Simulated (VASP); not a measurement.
Output of a VASP run:

**OSZICAR**
```
       N       E                     dE             d eps       ncg     rms          rms(c)
DAV:   1     0.107983334452E+04    0.10798E+04   -0.41288E+04  3200   0.227E+03
DAV:   2     0.331974001351E+02   -0.10466E+04   -0.10112E+04  3352   0.663E+02
DAV:   3    -0.157201901524E+03   -0.19040E+03   -0.18670E+03  3320   0.237E+02
DAV:   4    -0.172385858201E+03   -0.15184E+02   -0.15074E+02  4382   0.654E+01
DAV:   5    -0.173022585896E+03   -0.63673E+00   -0.63510E+00  4792   0.119E+01    0.252E+01
DAV:   6    -0.144758099270E+03    0.28264E+02   -0.29845E+01  4422   0.641E+01    0.174E+01
DAV:   7    -0.138382932246E+03    0.63752E+01   -0.44975E+00  4654   0.153E+01    0.829E+00
DAV:   8    -0.148356360904E+03   -0.99734E+01   -0.26617E+00  4190   0.113E+01    0.368E+00
DAV:   9    -0.139448990392E+03    0.89074E+01   -0.13246E+00  3098   0.698E+00    0.654E-01
DAV:  10    -0.140280751213E+03   -0.83176E+00   -0.49252E-01  3490   0.428E+00    0.100E+00
DAV:  11    -0.140226934011E+03    0.53817E-01   -0.25186E-02  4326   0.120E+00    0.771E-01
DAV:  12    -0.140363796006E+03   -0.13686E+00   -0.10887E-01  3172   0.243E+00    0.251E-01
DAV:  13    -0.140356152301E+03    0.76437E-02   -0.23846E-02  4294   0.122E+00    0.177E-01
DAV:  14    -0.140363124333E+03   -0.69720E-02   -0.64940E-03  3994   0.522E-01    0.956E-02
DAV:  15    -0.140367225330E+03   -0.41010E-02   -0.14061E-03  4246   0.320E-01    0.564E-02
DAV:  16    -0.140367222976E+03    0.23542E-05   -0.15442E-04  4316   0.101E-01    0.420E-02
DAV:  17    -0.140367446776E+03   -0.22380E-03   -0.74413E-05  4590   0.552E-02    0.166E-02
DAV:  18    -0.140367565992E+03   -0.11922E-03   -0.39582E-05  3328   0.474E-02    0.945E-03
DAV:  19    -0.140367549113E+03    0.16879E-04   -0.43731E-06  4880   0.150E-02    0.845E-03
DAV:  20    -0.140367581823E+03   -0.32710E-04   -0.73875E-06  3536   0.220E-02    0.621E-03
DAV:  21    -0.140367576692E+03    0.51304E-05   -0.30676E-06  3952   0.129E-02    0.158E-03
DAV:  22    -0.140367577971E+03   -0.12789E-05   -0.54603E-07  3152   0.377E-03    0.108E-03
DAV:  23    -0.140367577279E+03    0.69208E-06   -0.58180E-08  2168   0.231E-03    0.719E-04
DAV:  24    -0.140367577665E+03   -0.38548E-06   -0.18865E-08  2032   0.103E-03    0.539E-04
DAV:  25    -0.140367577392E+03    0.27218E-06   -0.12110E-08  1992   0.800E-04    0.170E-04
DAV:  26    -0.140367577624E+03   -0.23202E-06   -0.66009E-09  1976   0.561E-04    0.141E-04
DAV:  27    -0.140367577579E+03    0.45911E-07   -0.27309E-09  1920   0.397E-04
   1 F= -.14036758E+03 E0= -.14036758E+03  d E =0.000000E+00
       N       E                     dE             ncg
       N       E                     dE             ncg
```

File OUTCAR:
```
------------------------ aborting loop because EDIFF is reached ----------------------------------------
  FORCE on cell =-STRESS in cart. coord.  units (eV):
  Direction    XX          YY          ZZ          XY          YZ          ZX
  --------------------------------------------------------------------------------------
  Total        0.0774724      0.0774724     -0.0092274      0.0000000      0.0000000      0.0000000
  in kB        0.9326924      0.9326924     -0.1110893      0.0000000      0.0000000      0.0000000
  external PRESSURE =       0.5847652 kB  Pullay stress =       0.0000000 kB
  volume of cell :      133.08
      direct lattice vectors                 reciprocal lattice vectors
    -2.841002308  2.841002308  4.122076039     0.000000000  0.175994225  0.121298102
     2.841002308 -2.841002308  4.122076039     0.175994225  0.000000000  0.121298102
     2.841002308  2.841002308 -4.122076039     0.175994225  0.175994225  0.000000000
 POSITION                                       TOTAL-FORCE (eV/Angst)
 -----------------------------------------------------------------------------------
      0.00000      2.84100      2.06104        -0.000000      0.000000      0.000000
      2.84100      0.00000      2.06104        -0.000000      0.000000      0.000000
      0.00000      0.00000      0.00000        -0.000000      0.000000      0.000000
      0.00000      0.00000      4.12208        -0.000000      0.000000      0.000000
      1.71998     -1.12103      4.12208        -0.007328     -0.007328     -0.000000
      1.12103      3.96203     -0.00000         0.007328      0.007328      0.000000
      1.12103      1.71998      4.12208         0.007328     -0.007328     -0.000000
      1.71998      1.12103      0.00000        -0.007328      0.007328      0.000000
      0.00000      0.00000      2.06104        -0.000000      0.000000      0.000000
      0.00000      0.00000      6.18311        -0.000000      0.000000      0.000000
 -----------------------------------------------------------------------------------
    total drift:                               -0.000000      0.000000     -0.000000
  FREE ENERGIE OF THE ION-ELECTRON SYSTEM (eV)
  ---------------------------------------------------
  free  energy   TOTEN  =      -140.3675775785 eV

  energy  without entropy=     -140.3675775785  energy(sigma->0) =     -140.36757758

 total charge

# of ion       s       p       d       tot
------------------------------------------
    1        2.001   5.880   0.185   8.065
    2        2.001   5.880   0.185   8.065
    3        0.834   1.128  10.409  12.371
    4        0.834   1.128  10.409  12.371
    5        1.559   3.526   0.000   5.085
    6        1.559   3.526   0.000   5.085
    7        1.559   3.526   0.000   5.085
    8        1.559   3.526   0.000   5.085
    9        1.557   3.516   0.000   5.074
   10        1.557   3.516   0.000   5.074
--------------------------------------------------
tot         15.021  35.153  21.187  71.362
```
(Selected blocks of OUTCAR.)

**POSCAR**
```
SrSnO3
1
   -2.8410023082     2.8410023082     4.1220760386
    2.8410023082    -2.8410023082     4.1220760386
    2.8410023082     2.8410023082    -4.1220760386
Sr Sn O
2 2 6
Direct
  0.7500000000   0.2500000000   0.5000000000
  0.2500000000   0.7500000000   0.5000000000
  1.0000000000   0.0000000000   0.0000000000
  0.5000000000   0.5000000000   0.0000000000
  0.3027057622   0.8027057622   0.1054115243
  0.6972942378   0.1972942378   0.8945884757
  0.8027057622   0.6972942378   0.5000000000
  0.1972942378   0.3027057622   0.5000000000
  0.2500000000   0.2500000000   0.0000000000
  0.7500000000   0.7500000000   0.0000000000
```

Task: Reconstruct the remaining input files.

Result: One answer among several that fit: the input of the run itself, r2SCAN meta-GGA, plane waves, VASP's PBE PAW potentials (set 64).

### INCAR
```
SYSTEM = SrSnO3
PREC = Accurate
ENCUT = 520
EDIFF = 1E-7
NELM = 100
ALGO = Normal
LREAL = .FALSE.
LASPH = .TRUE.
ISMEAR = -5
METAGGA = R2SCAN
LMIXTAU = .TRUE.
LMAXMIX = 4
LWAVE = .FALSE.
LCHARG = .FALSE.
LORBIT = 11
NEDOS = 601
ISIF = 2
LEFG = .TRUE.
```

**KPOINTS**
```
K-points
0
gamma
 6 6 6
```

File KPOINTS_OPT:
```
k-points along high-symmetry lines
6
Line-mode
Reciprocal
  0.000000   0.000000   0.000000 ! GAMMA
  0.000000   0.000000   0.500000 ! X

  0.000000   0.000000   0.500000 ! X
  0.250000   0.250000   0.250000 ! P

  0.250000   0.250000   0.250000 ! P
  0.000000   0.500000   0.000000 ! N

  0.000000   0.500000   0.000000 ! N
  0.000000   0.000000   0.000000 ! GAMMA

  0.000000   0.000000   0.000000 ! GAMMA
  0.500000   0.500000  -0.500000 ! M

  0.500000   0.500000  -0.500000 ! M
  0.368275   0.631725  -0.368275 ! S

 -0.368275   0.368275   0.368275 ! S_0
  0.000000   0.000000   0.000000 ! GAMMA

  0.000000   0.000000   0.500000 ! X
 -0.236550   0.236550   0.500000 ! R

  0.500000   0.500000  -0.236550 ! G
  0.500000   0.500000  -0.500000 ! M
```

POTCAR, in this order: Sr_sv Sn_d O (PBE.64 set). Program: vasp_std.

The structure comes from a computed database's SrSnO3 entry (I4/mcm); how it stands against other phases isn't given here. It was relaxed first.
